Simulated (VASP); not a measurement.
All values below come from LDA (Ceperley-Alder, Perdew-Zunger), VASP's LDA PAW potentials (set 64) (plane waves; VASP).

VASP input:

### INCAR
```
SYSTEM = PbSe
PREC = Accurate; ENCUT = 500; LREAL = .FALSE.
LASPH = .TRUE.
EDIFF = 1E-6; NELM = 100; ALGO = Normal
LMAXMIX = 4
ISMEAR = 0; SIGMA = 0.05
IBRION = 2; NSW = 40; ISIF = 3
EDIFFG = -0.02; PSTRESS = 450
LWAVE = .FALSE.; LCHARG = .FALSE.
```

**KPOINTS**
```
kpoints
0
gamma
  9 9 9
0 0 0
```

**POSCAR**
```
PbSe
1.0
  0.0000000000   2.6852695391   2.6852695391
  2.6852695391   0.0000000000   2.6852695391
  2.6852695391   2.6852695391   0.0000000000
Pb Se
1 1
Cartesian
  0.0000000000   0.0000000000   0.0000000000
  2.6852695391   2.6852695391   2.6852695391
```

POTCAR, in this order: Pb_d Se (LDA.64 set). Program: vasp_std.

Output of the run:

File OSZICAR:
```
       N       E                     dE             d eps       ncg     rms          rms(c)
DAV:   1     0.160903053587E+03    0.16090E+03   -0.99969E+03   998   0.159E+03
DAV:   2     0.265445170829E+01   -0.15825E+03   -0.15487E+03  1052   0.375E+02
DAV:   3    -0.775754235763E+01   -0.10412E+02   -0.10238E+02  1256   0.997E+01
DAV:   4    -0.796356965846E+01   -0.20603E+00   -0.20598E+00  1096   0.155E+01
DAV:   5    -0.796957713752E+01   -0.60075E-02   -0.60074E-02  1364   0.272E+00    0.598E+00
DAV:   6    -0.780247059890E+01    0.16711E+00   -0.27762E-01  1366   0.708E+00    0.374E+00
DAV:   7    -0.777968432075E+01    0.22786E-01   -0.11889E-01  1290   0.287E+00    0.109E+00
DAV:   8    -0.777740532642E+01    0.22790E-02   -0.13394E-02  1354   0.172E+00    0.240E-01
DAV:   9    -0.777731869127E+01    0.86635E-04   -0.83722E-04  1220   0.414E-01    0.771E-02
DAV:  10    -0.777731513421E+01    0.35571E-05   -0.11927E-04  1372   0.161E-01    0.130E-02
DAV:  11    -0.777731306397E+01    0.20702E-05   -0.11128E-05  1374   0.468E-02    0.748E-03
DAV:  12    -0.777731319985E+01   -0.13588E-06   -0.17943E-06   796   0.152E-02
   1 F= 0.30993476E+01 E0= 0.30993476E+01  d E =0.309935E+01
       N       E                     dE             d eps       ncg     rms          rms(c)
DAV:   1    -0.771310885108E+01    0.64204E-01   -0.24313E-01  1274   0.111E+01    0.521E-01
DAV:   2    -0.770630962002E+01    0.67992E-02   -0.14438E-02  1220   0.309E+00    0.180E-01
DAV:   3    -0.770516851151E+01    0.11411E-02   -0.46398E-03  1244   0.157E+00    0.237E-02
DAV:   4    -0.770517495944E+01   -0.64479E-05   -0.14132E-04  1004   0.144E-01    0.121E-02
DAV:   5    -0.770517697827E+01   -0.20188E-05   -0.14239E-05  1370   0.601E-02    0.461E-03
DAV:   6    -0.770517696063E+01    0.17649E-07   -0.12950E-06   668   0.171E-02
   2 F= 0.30999309E+01 E0= 0.30999309E+01  d E =0.583314E-03
       N       E                     dE             d eps       ncg     rms          rms(c)
DAV:   1    -0.776396635807E+01   -0.58789E-01   -0.13831E-01  1274   0.847E+00    0.390E-01
DAV:   2    -0.776015916298E+01    0.38072E-02   -0.81083E-03  1220   0.225E+00    0.136E-01
DAV:   3    -0.775951105662E+01    0.64811E-03   -0.26526E-03  1244   0.118E+00    0.180E-02
DAV:   4    -0.775951455086E+01   -0.34942E-05   -0.80743E-05  1016   0.112E-01    0.875E-03
DAV:   5    -0.775951549147E+01   -0.94060E-06   -0.74878E-06  1378   0.462E-02
   3 F= 0.30992717E+01 E0= 0.30992717E+01  d E =-.758570E-04
```

OUTCAR:
```
------------------------ aborting loop because EDIFF is reached ----------------------------------------
  FORCE on cell =-STRESS in cart. coord.  units (eV):
  Direction    XX          YY          ZZ          XY          YZ          ZX
  --------------------------------------------------------------------------------------
  Total       10.8629421     10.8629421     10.8629421      0.0000000      0.0000000      0.0000000
  in kB      450.1721830    450.1721830    450.1721830      0.0000000      0.0000000      0.0000000
  external PRESSURE =       0.1721830 kB  Pullay stress =     450.0000000 kB
  volume of cell :       38.66
      direct lattice vectors                 reciprocal lattice vectors
    -0.000000000  2.683797836  2.683797836    -0.186303153  0.186303153  0.186303153
     2.683797836  0.000000000  2.683797836     0.186303153 -0.186303153  0.186303153
     2.683797836  2.683797836  0.000000000     0.186303153  0.186303153 -0.186303153
  FREE ENERGIE OF THE ION-ELECTRON SYSTEM (eV)
  ---------------------------------------------------
  free  energy   TOTEN  =        -7.7595154915 eV

  energy  without entropy=       -7.7595154915  energy(sigma->0) =       -7.75951549
  enthalpy is  TOTEN    =         3.0992717013 eV   P V=       10.8587871928

 reached required accuracy - stopping structural energy minimisation
```
(Selected blocks of OUTCAR.)

### CONTCAR
```
PbSe
   1.00000000000000
    -0.0000000000000000    2.6837978357311680    2.6837978357311680
     2.6837978357311680    0.0000000000000000    2.6837978357311680
     2.6837978357311680    2.6837978357311680    0.0000000000000000
  Pb              Se
     1     1
Direct
     0.0000000000000000    0.0000000000000000    0.0000000000000000
     0.5000000000000000    0.5000000000000000    0.5000000000000000
```

The compound is PbSe in the rock salt structure. This run relaxes it under an external pressure of 45 GPa, where rock salt is a hypothetical phase: real PbSe has by then changed to the CsCl type. Symmetry was kept, so distortions that lower it aren't found.
